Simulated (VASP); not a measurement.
# TaAlO3 (R-3) in VASP: phonons with PBE

Aim: the phonons of TaAlO3 with PBE.

Everything below comes from runs of VASP 6.6.1. Logs are shortened: lines on timing, memory, paths and dates and some standing lists are left out, and cuts for length are marked.

**1. Starting point**

Symmetry: R-3, No. 148, trigonal system. The conventional cell has a = 4.880 Å, b = 4.880 Å, c = 15.023 Å, α = 90.00°, β = 90.00°, γ = 120.00°. Ta (site symmetry 3) is surrounded by 6 O at 2.15 to 2.17 Å. Al (site symmetry 3) has 6 O at 1.86 to 2.00 Å as nearest neighbours. O (site symmetry 1) has 2 Al at 1.86 to 2.00 Å as nearest neighbours.

The cell was built by a generator and needn't be a form met in nature.

**2. Phonons, PBE**

File POSCAR:

```
TaAlO3
1.0
    2.4399670000      1.4087160000      5.0076100000
   -2.4399670000      1.4087160000      5.0076100000
    0.0000000000     -2.8174320000      5.0076100000
Ta Al O
2 2 6
Direct
    0.6572300000      0.6572300000      0.6572300000
    0.3427700000      0.3427700000      0.3427700000
    0.8463930000      0.8463930000      0.8463930000
    0.1536070000      0.1536070000      0.1536070000
    0.9362760000      0.2233330000      0.5593570000
    0.5593570000      0.9362760000      0.2233330000
    0.2233330000      0.5593570000      0.9362760000
    0.0637240000      0.7766670000      0.4406430000
    0.4406430000      0.0637240000      0.7766670000
    0.7766670000      0.4406430000      0.0637240000
```

File INCAR.step1:

```
ALGO     = Normal         # electronic algorithm
EDIFF    = 1E-8           # SCF threshold, eV
EDIFFG   = -0.002         # ionic threshold
ENCUT    = 520            # plane-wave cutoff, eV
GGA      = PE             # functional
IBRION   = 2              # ionic algorithm
ISIF     = 3              # what is computed and relaxed
ISMEAR   = 0              # smearing method
KPAR     = 8            
LASPH    = True           # aspherical terms in the spheres
LCHARG   = False          # write CHGCAR
LREAL    = False          # projectors in reciprocal space
LWAVE    = False          # write WAVECAR
NELM     = 60             # most SCF steps
NSW      = 40             # ionic steps
PREC     = Accurate       # precision mode
SIGMA    = 0.1            # smearing width, eV
```

File INCAR.step2:

```
ALGO     = Normal         # electronic algorithm
EDIFF    = 1E-8           # SCF threshold, eV
ENCUT    = 520            # plane-wave cutoff, eV
GGA      = PE             # functional
IBRION   = 6              # ionic algorithm
ISIF     = 2              # what is computed and relaxed
ISMEAR   = 0              # smearing method
KPAR     = 8            
LASPH    = True           # aspherical terms in the spheres
LCHARG   = False          # write CHGCAR
LREAL    = False          # projectors in reciprocal space
LWAVE    = False          # write WAVECAR
NELM     = 60             # most SCF steps
NFREE    = 2            
NSW      = 1              # ionic steps
POTIM    = 0.015          # step
PREC     = Accurate       # precision mode
SIGMA    = 0.1            # smearing width, eV
```

File KPOINTS:

```
k-points
0
Gamma
  7 7 7
```

Potentials or basis: VASP PAW PBE potentials, release 64 (Ta_pv, Al, O).

Run with:

```
$ cat potpaw_PBE.64/Ta_pv/POTCAR potpaw_PBE.64/Al/POTCAR potpaw_PBE.64/O/POTCAR > POTCAR
$ cp INCAR.step1 INCAR
$ mpirun -np 8 vasp_std > vasp.out
$ cp CONTCAR POSCAR
$ cp INCAR.step2 INCAR
$ mpirun -np 8 vasp_std > vasp.out
```

OUTCAR:

```text
EDIFF = 1E-8
   ENCUT = 520
   GGA = PE
   IBRION = 6
   ISIF = 2
   ISMEAR = 0
   LASPH = True
   LREAL = False
   NELM = 60
   NFREE = 2
   NSW = 1
   POTIM = 0.015
   PREC = Accurate

 ion  position               nearest neighbor table
   1  0.657  0.657  0.657-   5 2.15   6 2.15   7 2.15   9 2.17  10 2.17   8 2.17   2 2.83   2 2.83
                             2 2.83   3 2.84
   2  0.343  0.343  0.343-   8 2.15   9 2.15  10 2.15   6 2.17   7 2.17   5 2.17   1 2.83   1 2.83
                             1 2.83   4 2.84
   3  0.846  0.846  0.846-   7 1.86   6 1.86   5 1.86   9 2.00  10 2.00   8 2.00   1 2.84   4 2.84
                             4 2.84   4 2.84
   4  0.154  0.154  0.154-  10 1.86   9 1.86   8 1.86   6 2.00   7 2.00   5 2.00   2 2.84   3 2.84
                             3 2.84   3 2.84
   5  0.936  0.223  0.559-   3 1.86   4 2.00   1 2.15   2 2.17
   6  0.559  0.936  0.223-   3 1.86   4 2.00   1 2.15   2 2.17
   7  0.223  0.559  0.936-   3 1.86   4 2.00   1 2.15   2 2.17
   8  0.064  0.777  0.441-   4 1.86   3 2.00   2 2.15   1 2.17
   9  0.441  0.064  0.777-   4 1.86   3 2.00   2 2.15   1 2.17
  10  0.777  0.441  0.064-   4 1.86   3 2.00   2 2.15   1 2.17

  LATTYP: Found a trigonal (rhomboedric) cell.
 ALAT       =     5.7462252080
 COS(alpha) =     0.6394199423

  Lattice vectors:

 A1 = (   2.4398797179,   1.4086656043,   5.0081685593)
 A2 = (  -2.4398797151,   1.4086656093,   5.0081685593)
 A3 = (  -0.0000000028,  -2.8173312136,   5.0081685593)

Analysis of symmetry for initial positions (statically):
=====================================================================
 Subroutine PRICEL returns:
 Original cell was already a primitive cell.

 Routine SETGRP: Setting up the symmetry group for a
 trigonal (rhombohedral) supercell.

 Subroutine GETGRP returns: Found  6 space group operations
 (whereof  6 operations were pure point group operations)
 out of a pool of 12 trial point group operations.

The static configuration has the point symmetry S_6 .

Analysis of symmetry for dynamics (positions and initial velocities):
=====================================================================
 Subroutine PRICEL returns:
 Original cell was already a primitive cell.

 Routine SETGRP: Setting up the symmetry group for a
 trigonal (rhombohedral) supercell.

 Subroutine GETGRP returns: Found  6 space group operations
 (whereof  6 operations were pure point group operations)
 out of a pool of 12 trial point group operations.

The dynamic configuration has the point symmetry S_6 .

 Subroutine INISYM returns: Found  6 space group operations
 (whereof  6 operations are pure point group operations),
 and found     1 'primitive' translations

----------------------------------------------------------------------------------------

                                     Primitive cell

  volume of cell :     103.2777

  direct lattice vectors                    reciprocal lattice vectors
     2.439879718  1.408665604  5.008168559     0.204928135  0.118315280  0.066557930
    -2.439879715  1.408665609  5.008168559    -0.204928135  0.118315281  0.066557930
    -0.000000003 -2.817331214  5.008168559    -0.000000000 -0.236630561  0.066557930

  length of vectors
     5.746225208  5.746225208  5.746225499     0.245812946  0.245812946  0.245812898

  position of ions in fractional coordinates (direct lattice)
     0.657274770  0.657274770  0.657274770
     0.342725230  0.342725230  0.342725230
     0.846388322  0.846388322  0.846388322
     0.153611678  0.153611678  0.153611678
     0.936319413  0.223332700  0.559290432
     0.559290432  0.936319413  0.223332700
     0.223332700  0.559290432  0.936319413
[... 110 lines left out ...]
  Fermi-wavevector in a.u.,A,eV,Ry     =   1.395723  2.637535 26.504740  1.948043
  Thomas-Fermi vector in A             =   2.519147
   LORBIT       =      0    0 simple, 1 ext, 2 COOP (PROOUT), +10 PAW based schemes
   GGA     = PE    functional components
   LHFCALC =     F    Hartree Fock is set to
   AEXX    =    0.0000 exact exchange contribution
   IVDW    =     0    specifies the selected vdW correction
   LEPSILON=     F    determine dielectric tensor
   LRPA    =     F    only Hartree local field effects (RPA)
 finite differences with symmetry
 non-spin polarized calculation
 Gauss-broadening in eV      SIGMA  =   0.10
  energy-cutoff  :      520.00
  volume of cell :      103.28
 maximum number of plane-waves:      2791
 NGX is ok and might be reduce to    48
   NGX = 21   NGY = 21   NGZ = 21

--------------------------------------- Ionic step        1  -------------------------------------------

 number of electron      63.9999995 magnetization

 Free energy of the ion-electron system (eV)
  ---------------------------------------------------
  ext. energy  EPLUGINS =         0.00000000
  ---------------------------------------------------
  free energy    TOTEN  =       -85.55474662 eV

  energy without entropy =      -85.52985845  energy(sigma->0) =      -85.54230253

------------------------ aborting loop because EDIFF is reached ----------------------------------------

  FORCE on cell =-STRESS in cart. coord.  units (eV):
  Direction    XX          YY          ZZ          XY          YZ          ZX
  --------------------------------------------------------------------------------------
  -------------------------------------------------------------------------------------
  Total       -0.0057516     -0.0057516      0.0178719      0.0000002     -0.0000000     -0.0000000
  in kB       -0.0892262     -0.0892262      0.2772521      0.0000032     -0.0000000     -0.0000000
  external PRESSURE =       0.0329332 kB  Pullay stress =       0.0000000 kB
[... 113 lines left out ...]
  FREE ENERGIE OF THE ION-ELECTRON SYSTEM (eV)
  ---------------------------------------------------
  free  energy   TOTEN  =       -85.5539415091 eV

  energy  without entropy=      -85.5290731834  energy(sigma->0) =      -85.54150735

[... ionic steps 4 to 12 ...]

--------------------------------------- Ionic step       13  -------------------------------------------

 number of electron      63.9999995 magnetization

------------------------ aborting loop because EDIFF is reached ----------------------------------------
[... 83 lines left out ...]
--------------------------------------- Ionic step       15  -------------------------------------------

 number of electron      63.9999996 magnetization

 Free energy of the ion-electron system (eV)
  ---------------------------------------------------
  ext. energy  EPLUGINS =         0.00000000
  ---------------------------------------------------
  free energy    TOTEN  =       -85.55323004 eV

  energy without entropy =      -85.52831447  energy(sigma->0) =      -85.54077225

 E-fermi :   7.3827     XC(G=0): -11.7283

 val. band max:        7.3791669229   @ k =   0.0000  -0.4286   0.4286
 cond. band min:       7.4010813177   @ k =  -0.2857   0.0000  -0.2857
 fundamental gap:      0.0219143949
 Fermi energy:         7.3826918581

 k-point     1 :       0.0000    0.0000    0.0000
  band No.  band energies     occupation
      1     -28.2693      2.00000
      2     -28.2627      2.00000
      3     -28.1491      2.00000
      4     -27.9238      2.00000
      5     -27.6506      2.00000
      6     -27.6462      2.00000
[... 973 lines left out ...]
     37      10.8734      0.00000
     38      11.8662      0.00000

 [... further k-points ...]

------------------------ aborting loop because EDIFF is reached ----------------------------------------

  FORCE on cell =-STRESS in cart. coord.  units (eV):
  Direction    XX          YY          ZZ          XY          YZ          ZX
  --------------------------------------------------------------------------------------
  -------------------------------------------------------------------------------------
  Total       -0.0540575     -0.0073627     -0.0250978     -0.0736855     -0.0308662     -0.0170483
  in kB       -0.8386105     -0.1142191     -0.3893491     -1.1431055     -0.4788358     -0.2644746
  external PRESSURE =      -0.4473929 kB  Pullay stress =       0.0000000 kB
[... 25 lines left out ...]
  FREE ENERGIE OF THE ION-ELECTRON SYSTEM (eV)
  ---------------------------------------------------
  free  energy   TOTEN  =       -85.5532300375 eV

  energy  without entropy=      -85.5283144720  energy(sigma->0) =      -85.54077225

 INTERNAL STRAIN TENSORS FROM DISPLACED ATOMS
 ============================================

 INTERNAL STRAIN TENSOR FOR ION    1 for displacements in x,y,z  (eV/Angst):
          X           Y           Z          XY          YZ          ZX
  --------------------------------------------------------------------------------
  x     2.32130    -2.32131     0.00000    -4.09956    13.84107   -10.54300
  y    -4.09956     4.09956     0.00000    -2.32131   -10.54301   -13.84100
  z    -1.53946    -1.53946    12.41742    -0.00000    -0.00000    -0.00000
[... 8 lines left out ...]
 INTERNAL STRAIN TENSOR FOR ION   10 for displacements in x,y,z  (eV/Angst):
          X           Y           Z          XY          YZ          ZX
  --------------------------------------------------------------------------------
  x     5.93285    -5.33399    -5.30339     2.59581     0.04382     3.55245
  y     1.15608     4.04504     1.18390    -3.68454    -3.71734    -0.35547
  z     3.07049    -7.05763    -3.19792     1.15394     1.97910    -1.29062

 Eigenvectors and eigenvalues of the dynamical matrix
   1 f  =   21.707822 THz   136.394267 2PiTHz  724.094996 cm-1    89.776297 meV
   2 f  =   18.977028 THz   119.236183 2PiTHz  633.005515 cm-1    78.482646 meV
   3 f  =   18.977027 THz   119.236179 2PiTHz  633.005496 cm-1    78.482644 meV
   4 f  =   18.797603 THz   118.108825 2PiTHz  627.020555 cm-1    77.740606 meV
   5 f  =   18.424886 THz   115.766976 2PiTHz  614.588059 cm-1    76.199174 meV
   6 f  =   18.424885 THz   115.766968 2PiTHz  614.588016 cm-1    76.199168 meV
[... 17 lines left out ...]
  24 f  =    7.329659 THz    46.053606 2PiTHz  244.491109 cm-1    30.313020 meV
  25 f  =    5.186521 THz    32.587869 2PiTHz  173.003702 cm-1    21.449716 meV
  26 f/i=    0.001416 THz     0.008899 2PiTHz    0.047241 cm-1     0.005857 meV
  27 f/i=    0.001416 THz     0.008899 2PiTHz    0.047241 cm-1     0.005857 meV
  28 f/i=    0.002213 THz     0.013905 2PiTHz    0.073817 cm-1     0.009152 meV
  29 f/i=    2.786003 THz    17.504974 2PiTHz   92.931061 cm-1    11.521978 meV
  30 f/i=    2.786004 THz    17.504979 2PiTHz   92.931086 cm-1    11.521981 meV

 ELASTIC MODULI CONTR FROM IONIC RELAXATION (kBar)
 Direction    XX          YY          ZZ          XY          YZ          ZX
 --------------------------------------------------------------------------------
 XX        -457.0952    120.0786     57.7819      0.0000     49.4132     -9.7156
 YY         120.0786   -457.0958     57.7820     -0.0000    -49.4132      9.7156
 ZZ          57.7819     57.7820   -355.8542      0.0001     -0.0000     -0.0000
 XY           0.0000     -0.0000      0.0001   -288.5871      9.7156     49.4131
 YZ          49.4132    -49.4132     -0.0000      9.7156   -333.7502     -0.0000
 ZX          -9.7156      9.7156     -0.0000     49.4131     -0.0000   -333.7497
 --------------------------------------------------------------------------------
```

It took 27 min on 8 MPI ranks of Intel Xeon Platinum 8488C (Sapphire Rapids), shared host; peak memory 1.1 GiB.

What came out:

```yaml
Highest_phonon_frequency_at_Γ_LO-TO_splitting_left_out: 724 cm⁻¹
Most_unstable_mode: 93i cm⁻¹
```

Phonon frequencies in cm⁻¹ (negative: imaginary):
| q point | frequencies |
| --- | --- |
| (0.000, 0.000, 0.000) | -93 -93 0 0 0 173 244 244 301 301 336 337 337 379 418 418 422 451 451 451 482 489 489 529 615 615 627 633 633 724 |

Caveat: some modes are imaginary.
